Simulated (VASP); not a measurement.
All values below come from PBE GGA, VASP's PBE PAW potentials (set 64) (plane waves; VASP).

VASP ran on this input.

**INCAR**
```
# general
SYSTEM   =  ZnCu2SnS4
PREC     =  Accurate
ENCUT    =  300   # plane-wave cut-off (eV)
LREAL    =  .FALSE.
LASPH    =  .TRUE.   # aspherical one-centre terms

# electronic loop
EDIFF    =  1E-6
NELM     =  100   # most electronic steps
ALGO     =  Normal
LMAXMIX  =  4

# smearing
ISMEAR   =  -1   # Fermi-Dirac
SIGMA    =  0.05   # width (eV)

# functional
GGA      =  PE

# ions
ISIF     =  2

# output
LWAVE    =  .FALSE.
LCHARG   =  .FALSE.
```

### POSCAR
```
ZnCu2SnS4
1
   -2.5858260000     2.5858260000     5.1725320000
    2.5858260000    -2.5858260000     5.1725320000
    2.5858260000     2.5858260000    -5.1725320000
Zn Cu Sn S
1 2 1 4
Direct
  0.7500000000   0.2500000000   0.5000000000
  0.0000000000   0.0000000000   0.0000000000
  0.2500000000   0.7500000000   0.5000000000
  0.5000000000   0.5000000000   0.0000000000
  0.3643200000   0.3712400000   0.4775800000
  0.6287600000   0.1063400000   0.9930800000
  0.8936600000   0.8867400000   0.5224200000
  0.1132600000   0.6356800000   0.0069200000
```

KPOINTS:
```
Automatic mesh
0
Gamma
5 5 5
0 0 0
```

POTCAR, in this order: Zn Cu Sn_d S (PBE.64 set). Program: vasp_std.

What VASP printed:

OUTCAR:
```
 ion  position               nearest neighbor table
   1  0.750  0.250  0.500-   7 2.24   8 2.24   5 2.24   6 2.24
   2  0.000  0.000  0.000-   5 2.20   6 2.20   8 2.20   7 2.20
   3  0.250  0.750  0.500-   8 2.20   6 2.20   5 2.20   7 2.20
   4  0.500  0.500  0.000-   6 2.33   5 2.33   7 2.33   8 2.33
   5  0.364  0.371  0.478-   3 2.20   2 2.20   1 2.24   4 2.33
   6  0.629  0.106  0.993-   3 2.20   2 2.20   1 2.24   4 2.33
   7  0.894  0.887  0.522-   3 2.20   2 2.20   1 2.24   4 2.33
   8  0.113  0.636  0.007-   3 2.20   2 2.20   1 2.24   4 2.33
  LATTYP: Found a body centered tetragonal cell.
 ALAT       =     5.1716520000
 C/A-ratio  =     2.0003403168
 Subroutine PRICEL returns:
 Original cell was already a primitive cell.
 Subroutine GETGRP returns: Found  4 space group operations
The static configuration has the point symmetry S_4 .
The dynamic configuration has the point symmetry S_4 .
 Subroutine INISYM returns: Found  4 space group operations
 Subroutine IBZKPT returns following result:
 Found     21 irreducible k-points:

 Following reciprocal coordinates:
            Coordinates               Weight
  0.000000  0.000000  0.000000      1.000000
  0.200000 -0.000000  0.000000      8.000000
  0.400000 -0.000000  0.000000      8.000000
  0.200000  0.200000  0.000000      8.000000
  0.400000  0.200000  0.000000      8.000000
 -0.400000 -0.200000 -0.400000      8.000000
 -0.400000  0.200000 -0.000000      8.000000
  0.400000 -0.200000 -0.200000      8.000000
 -0.200000  0.200000  0.000000      4.000000
  0.400000  0.400000  0.000000      8.000000
 -0.400000  0.400000  0.000000      4.000000
  0.200000  0.200000  0.200000      8.000000
 -0.200000  0.200000  0.200000      4.000000
 -0.400000  0.400000  0.200000      4.000000
  0.400000 -0.400000  0.200000      4.000000
 -0.200000  0.400000  0.200000      8.000000
 -0.400000 -0.400000  0.200000      8.000000
...
```

OSZICAR:
```
       N       E                     dE             d eps       ncg     rms          rms(c)
DAV:   1     0.615329884736E+03    0.61533E+03   -0.23584E+04  1814   0.153E+03
DAV:   2     0.647021292723E+02   -0.55063E+03   -0.53624E+03  1806   0.426E+02
DAV:   3    -0.282030482055E+02   -0.92905E+02   -0.91293E+02  2277   0.181E+02
DAV:   4    -0.340231244925E+02   -0.58201E+01   -0.57752E+01  2420   0.475E+01
DAV:   5    -0.342726492332E+02   -0.24952E+00   -0.24921E+00  2692   0.101E+01    0.207E+01
DAV:   6    -0.333826847638E+02    0.88996E+00   -0.43680E+01  2705   0.108E+02    0.149E+01
DAV:   7    -0.311996604346E+02    0.21830E+01   -0.13039E+01  2452   0.911E+01    0.101E+01
DAV:   8    -0.315565899410E+02   -0.35693E+00   -0.47143E+00  2732   0.235E+01    0.454E+00
DAV:   9    -0.313703441858E+02    0.18625E+00   -0.15418E+00  2404   0.233E+01    0.736E-01
DAV:  10    -0.313761768577E+02   -0.58327E-02   -0.11852E-01  2796   0.458E+00    0.340E-01
DAV:  11    -0.313759521318E+02    0.22473E-03   -0.12893E-02  2980   0.201E+00    0.207E-01
DAV:  12    -0.313760648779E+02   -0.11275E-03   -0.33757E-03  2828   0.118E+00    0.113E-01
DAV:  13    -0.313762551480E+02   -0.19027E-03   -0.74920E-04  2628   0.336E-01    0.513E-02
DAV:  14    -0.313762872474E+02   -0.32099E-04   -0.17941E-04  2692   0.242E-01    0.238E-02
DAV:  15    -0.313762861237E+02    0.11237E-05   -0.34351E-05  2844   0.719E-02    0.169E-02
DAV:  16    -0.313762869824E+02   -0.85864E-06   -0.12000E-05  2644   0.462E-02    0.888E-03
DAV:  17    -0.313762879106E+02   -0.92823E-06   -0.29189E-06  1588   0.280E-02
   1 F= -.31376288E+02 E0= -.31376283E+02  d E =-.104840E-04
```

**OUTCAR**
```
------------------------ aborting loop because EDIFF is reached ----------------------------------------
  FORCE on cell =-STRESS in cart. coord.  units (eV):
  Direction    XX          YY          ZZ          XY          YZ          ZX
  --------------------------------------------------------------------------------------
  Total       14.4178826     14.4178826     14.4032673      0.0000000     -0.0000000      0.0000000
  in kB      166.9745552    166.9745552    166.8052943      0.0000006     -0.0000000      0.0000000
  external PRESSURE =     166.9181349 kB  Pullay stress =       0.0000000 kB
  volume of cell :      138.34
      direct lattice vectors                 reciprocal lattice vectors
    -2.585826000  2.585826000  5.172532000     0.000000000  0.193361812  0.096664458
     2.585826000 -2.585826000  5.172532000     0.193361812  0.000000000  0.096664458
     2.585826000  2.585826000 -5.172532000     0.193361812  0.193361812  0.000000000
 POSITION                                       TOTAL-FORCE (eV/Angst)
 -----------------------------------------------------------------------------------
      0.00000      2.58583      2.58627        -0.000000     -0.000000     -0.000000
      0.00000      0.00000      0.00000         0.000000     -0.000000      0.000000
      2.58583      0.00000      2.58627        -0.000000     -0.000000     -0.000000
      0.00000      0.00000      5.17253        -0.000000     -0.000000      0.000000
      1.25283      1.21704      1.33441        -0.304120     -0.381520      0.307146
      1.21704      3.91882     -1.33441        -0.381520      0.304120     -0.307146
      1.33299      1.36878      6.50694         0.304120      0.381520      0.307146
      1.36878     -1.33299      3.83812         0.381520     -0.304120     -0.307146
 -----------------------------------------------------------------------------------
    total drift:                               -0.000061     -0.000062     -0.000064
  FREE ENERGIE OF THE ION-ELECTRON SYSTEM (eV)
  ---------------------------------------------------
  free  energy   TOTEN  =       -31.3762879106 eV

  energy  without entropy=      -31.3762774266  energy(sigma->0) =      -31.37628267
```
(Selected blocks of OUTCAR.)

At this cut-off the stress carries a Pulay error, which pulls relaxed volumes low.

The structure comes from a computed database's ZnCu2SnS4 entry, with the lattice scaled by 0.98, which changes the volume by -5.9 %. Neither cell nor ions were relaxed at this level, and the large positive pressure shows that the cell is compressed. Not all of that pressure comes from the scaling: the database's cell is itself clearly smaller than that of real kesterite, so the pressure and the volume change given here can't be used to estimate a bulk modulus.
